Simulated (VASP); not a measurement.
Input:

```xyz
2
Lattice="0.0000 3.3041 3.3041 3.3041 0.0000 3.3041 3.3041 3.3041 0.0000" Properties=species:S:1:pos:R:3 pbc="T T T"
Cd     0.0000     3.3041     3.3041
Te     1.6520     1.5020     1.6520
```

Calculation: PBE GGA, VASP's PBE PAW potentials (set 64) (plane waves; VASP). Settings: 480 eV cut-off, 6×6×6 Γ-centred mesh, Gaussian smearing of 0.050 eV, potentials Cd Te.

**Question.** Give the force on each atom (eV/Å).

**Answer.** 
```csv
atom,Fx,Fy,Fz
Cd1,0.000,-0.572,0.000
Te2,0.000,0.572,0.000
```

**Question.** Give the stress tensor in GPa (positive for a compressed cell).

**Answer.** 
```
0.64  0.00  1.61
0.00  0.36  0.00
1.61  0.00  0.64
```
The pressure is its mean diagonal, 0.55 GPa.

The compound is CdTe in the zinc blende structure. This cell was strained or had an atom moved on purpose.
